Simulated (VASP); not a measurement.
Level of theory: PBE GGA, VASP's PBE PAW potentials (set 64) (plane waves; VASP).

VASP ran on this input.

**POSCAR**
```
Ir(210) slab
1
    4.7420032037     0.0000000000     0.0000000000
    3.1613358052     3.5344803633     0.0000000000
    0.0000000000     0.0000000000    30.7081484779
Ir
18
Direct
  0.4503094772   0.4503094772   0.2656868179
  0.7513560368   0.7513560368   0.2900240149
  0.0530965884   0.0530965884   0.3148829936
  0.3465017149   0.3465017149   0.3453220403
  0.6471205575   0.6471205575   0.3737429217
  0.9499138936   0.9499138936   0.4008055055
  0.2497039554   0.2497039554   0.4296139207
  0.5504953310   0.5504953310   0.4577738503
  0.8509038315   0.8509038315   0.4852962222
  0.1490961685   0.1490961685   0.5147037778
  0.4495046690   0.4495046690   0.5422261497
  0.7502960446   0.7502960446   0.5703860793
  0.0500861064   0.0500861064   0.5991944945
  0.3528794425   0.3528794425   0.6262570783
  0.6534982851   0.6534982851   0.6546779597
  0.9469034116   0.9469034116   0.6851170064
  0.2486439632   0.2486439632   0.7099759851
  0.5496905228   0.5496905228   0.7343131821
```

### KPOINTS
```
Automatic
0
Gamma
  8 8 1
```

**INCAR**
```
SYSTEM = Ir(210) slab
PREC = Normal
ENCUT = 400
EDIFF = 1E-6
NELM = 100
ALGO = Normal
LREAL = Auto
LASPH = .TRUE.
ISMEAR = 1
SIGMA = 0.1
GGA = PE
LMAXMIX = 6
LWAVE = .FALSE.
LCHARG = .FALSE.
NELMIN = 4
LDIPOL = .TRUE.
IDIPOL = 3
DIPOL = 0.5 0.5 0.5
LVHAR = .TRUE.
LORBIT = 11
```

POTCAR, in this order: Ir (PBE.64 set). Program: vasp_std. Read from the step before: WAVECAR.

The resulting files:

File OUTCAR:
```
 ion  position               nearest neighbor table
   1  0.450  0.450  0.266-   4 2.61   3 2.61   3 2.61   2 2.70   2 2.70   2 2.71
   2  0.751  0.751  0.290-   1 2.70   1 2.70   3 2.70   3 2.70   4 2.70   4 2.70   1 2.71   3 2.72
                             5 2.72
   3  0.053  0.053  0.315-   1 2.61   1 2.61   2 2.70   2 2.70   4 2.71   2 2.72   5 2.77   5 2.77
                             6 2.79   4 2.80   4 2.80
   4  0.347  0.347  0.345-   1 2.61   2 2.70   2 2.70   3 2.71   7 2.72   6 2.73   6 2.73   5 2.74
                             5 2.74   5 2.75   3 2.80   3 2.80
   5  0.647  0.647  0.374-   6 2.71   6 2.71   8 2.71   2 2.72   7 2.73   7 2.73   4 2.74   4 2.74
                             4 2.75   6 2.75   3 2.77   3 2.77
   6  0.950  0.950  0.401-   5 2.71   5 2.71   4 2.73   4 2.73   9 2.73   7 2.74   7 2.74   7 2.74
                             5 2.75   8 2.75   8 2.75   3 2.79
   7  0.250  0.250  0.430-   4 2.72   9 2.73   9 2.73   8 2.73   8 2.73   5 2.73   5 2.73   6 2.74
                             8 2.74   6 2.74   6 2.74  10 2.75
   8  0.550  0.550  0.458-   5 2.71   9 2.73   9 2.73   7 2.73   7 2.73   9 2.73  11 2.74   7 2.74
                            10 2.74  10 2.74   6 2.75   6 2.75
   9  0.851  0.851  0.485-   7 2.73   7 2.73   8 2.73   8 2.73   6 2.73   8 2.73  10 2.74  11 2.74
                            11 2.74  12 2.75  10 2.76  10 2.76
  10  0.149  0.149  0.515-  12 2.73  12 2.73  11 2.73  11 2.73  13 2.73  11 2.73   9 2.74   8 2.74
                             8 2.74   7 2.75   9 2.76   9 2.76
  11  0.450  0.450  0.542-  14 2.71  10 2.73  10 2.73  12 2.73  12 2.73  10 2.73   8 2.74  12 2.74
                             9 2.74   9 2.74  13 2.75  13 2.75
  12  0.750  0.750  0.570-  15 2.72  10 2.73  10 2.73  11 2.73  11 2.73  14 2.73  14 2.73  13 2.74
                            11 2.74  13 2.74  13 2.74   9 2.75
  13  0.050  0.050  0.599-  14 2.71  14 2.71  15 2.73  15 2.73  10 2.73  12 2.74  12 2.74  12 2.74
...
```

File OSZICAR:
```
       N       E                     dE             d eps       ncg     rms          rms(c)
DAV:   1    -0.153058400427E+03   -0.15306E+03   -0.20654E-01  8025   0.338E+00    0.319E+00
DAV:   2    -0.165294106714E+03   -0.12236E+02   -0.19103E+01  8073   0.340E+01    0.421E+01
DAV:   3    -0.152999159368E+03    0.12295E+02   -0.12490E+01  7896   0.249E+01    0.413E+00
DAV:   4    -0.152961224843E+03    0.37935E-01   -0.15383E+00  6465   0.477E+00    0.178E+00
DAV:   5    -0.152930217521E+03    0.31007E-01   -0.15733E-01  6355   0.227E+00    0.434E-01
DAV:   6    -0.152931977560E+03   -0.17600E-02   -0.16800E-02  5024   0.635E-01    0.313E-01
DAV:   7    -0.152931197243E+03    0.78032E-03   -0.18330E-03  6176   0.340E-01    0.175E-01
DAV:   8    -0.152931084589E+03    0.11265E-03   -0.37976E-04  6115   0.103E-01    0.132E-01
DAV:   9    -0.152931087892E+03   -0.33032E-05   -0.20929E-04  6095   0.823E-02    0.957E-02
DAV:  10    -0.152931060677E+03    0.27215E-04   -0.20381E-04  6361   0.106E-01    0.607E-02
DAV:  11    -0.152931056734E+03    0.39430E-05   -0.38158E-05  6866   0.442E-02    0.572E-02
DAV:  12    -0.152931054778E+03    0.19554E-05   -0.11487E-05  5258   0.238E-02    0.415E-02
DAV:  13    -0.152931055128E+03   -0.34989E-06   -0.16780E-06  2552   0.121E-02
   1 F= -.15293106E+03 E0= -.15293326E+03  d E =0.660084E-02
```

OUTCAR:
```
------------------------ aborting loop because EDIFF is reached ----------------------------------------
  FORCE on cell =-STRESS in cart. coord.  units (eV):
  Direction    XX          YY          ZZ          XY          YZ          ZX
  --------------------------------------------------------------------------------------
  Total       -7.8122200     -5.9820356     -0.2734652     -1.0231043     -0.0584817     -0.1307668
  in kB      -24.3189040    -18.6216658     -0.8512782     -3.1848535     -0.1820497     -0.4070680
  external PRESSURE =     -14.5972827 kB  Pullay stress =       0.0000000 kB
  volume of cell :      514.68
      direct lattice vectors                 reciprocal lattice vectors
     4.742003204  0.000000000  0.000000000     0.210881342 -0.188618034  0.000000000
     3.161335805  3.534480363  0.000000000     0.000000000  0.282927021  0.000000000
     0.000000000  0.000000000 30.708148478     0.000000000  0.000000000  0.032564647
 POSITION                                       TOTAL-FORCE (eV/Angst)
 -----------------------------------------------------------------------------------
      3.55895      1.59161      8.15875         0.003168      0.001417      0.014699
      5.93822      2.65565      8.90610        -0.003216     -0.001438      0.003440
      0.41964      0.18767      9.66947         0.007476      0.003343     -0.013091
      2.73852      1.22470     10.60420        -0.007015     -0.003137      0.001681
      5.11441      2.28723     11.47695        -0.001131     -0.000506      0.004560
      7.50749      3.35745     12.30799         0.004067      0.001819     -0.003992
      1.97350      0.88257     13.19265        -0.003007     -0.001345      0.000385
      4.35075      1.94571     14.05739         0.005262      0.002353     -0.004136
      6.72498      3.00750     14.90255         0.005110      0.002285     -0.005092
      1.17836      0.52698     15.80560        -0.005110     -0.002285      0.005092
      3.55259      1.58877     16.65076        -0.005262     -0.002353      0.004136
      5.92984      2.65191     17.51550         0.003007      0.001345     -0.000385
      0.39585      0.17703     18.40015        -0.004067     -0.001819      0.003992
      2.78893      1.24725     19.23120         0.001131      0.000506     -0.004560
      5.16482      2.30978     20.10395         0.007015      0.003137     -0.001681
      7.48370      3.34681     21.03867        -0.007476     -0.003343      0.013091
      1.96512      0.87883     21.80205         0.003216      0.001438     -0.003440
      4.34439      1.94287     22.54940        -0.003168     -0.001417     -0.014699
 -----------------------------------------------------------------------------------
    total drift:                                0.000000      0.000000     -0.000000
  FREE ENERGIE OF THE ION-ELECTRON SYSTEM (eV)
  ---------------------------------------------------
  free  energy   TOTEN  =      -152.9310551283 eV

  energy  without entropy=     -152.9376559697  energy(sigma->0) =     -152.93325541

 total charge

# of ion       s       p       d       tot
------------------------------------------
    1        0.657   0.399   6.998   8.054
    2        0.668   0.592   6.894   8.155
    3        0.670   0.673   6.932   8.275
    4        0.668   0.716   6.946   8.329
    5        0.661   0.702   6.948   8.311
    6        0.657   0.705   6.935   8.297
    7        0.661   0.707   6.951   8.319
    8        0.661   0.709   6.943   8.313
    9        0.659   0.706   6.939   8.304
   10        0.659   0.706   6.939   8.304
   11        0.661   0.709   6.943   8.313
   12        0.661   0.707   6.951   8.319
   13        0.657   0.705   6.935   8.297
   14        0.661   0.702   6.948   8.311
   15        0.668   0.716   6.946   8.329
   16        0.670   0.673   6.932   8.275
   17        0.668   0.592   6.894   8.155
   18        0.657   0.399   6.998   8.054
--------------------------------------------------
tot         11.923  11.820 124.971 148.714
```
(Selected blocks of OUTCAR.)

### OUTCAR
```
 val. band max:        2.5220028689   @ k =   0.5000   0.2500   0.0000

 cond. band min:       2.5343140337   @ k =   0.5000   0.0000   0.0000


 Fermi energy:         2.5285945627

 k-point     1 :       0.0000    0.0000    0.0000
  band No.  band energies     occupation
      1      -8.0711      2.00000
      2      -7.4781      2.00000
      3      -6.5779      2.00000
      4      -5.5291      2.00000
      5      -4.9059      2.00000
      6      -4.5335      2.00000
      7      -4.4167      2.00000
      8      -4.3658      2.00000
      9      -3.9818      2.00000
     10      -3.8638      2.00000
     11      -3.6330      2.00000
     12      -3.5338      2.00000
     13      -3.5140      2.00000
     14      -3.4054      2.00000
     15      -3.3871      2.00000
     16      -3.3832      2.00000
     17      -3.2618      2.00000
     18      -3.1613      2.00000
     19      -2.9613      2.00000
     20      -2.9137      2.00000
     21      -2.9044      2.00000
     22      -2.7281      2.00000
     23      -2.6789      2.00000
     24      -2.6657      2.00000
     25      -2.6363      2.00000
     26      -2.6154      2.00000
     27      -2.6092      2.00000
     28      -2.4847      2.00000
     29      -2.1386      2.00000
     30      -2.1365      2.00000
     31      -2.1352      2.00000
     32      -2.0799      2.00000
     33      -2.0214      2.00000
     34      -1.9256      2.00000
     35      -1.8566      2.00000
     36      -1.6666      2.00000
     37      -1.6410      2.00000
     38      -1.5980      2.00000
     39      -1.5706      2.00000
     40      -1.3278      2.00000
     41      -1.2734      2.00000
     42      -1.2394      2.00000
     43      -1.2155      2.00000
     44      -1.1161      2.00000
     45      -1.0826      2.00000
     46      -1.0021      2.00000
     47      -0.8379      2.00000
     48      -0.8321      2.00000
     49      -0.7896      2.00000
     50      -0.5124      2.00000
     51      -0.3091      2.00000
...
```

Unless said otherwise, spin-orbit coupling is left out, though it shifts the bands of the heavy elements here.

The cell is a thin slab with vacuum, built from Ir (fcc): (210) face.
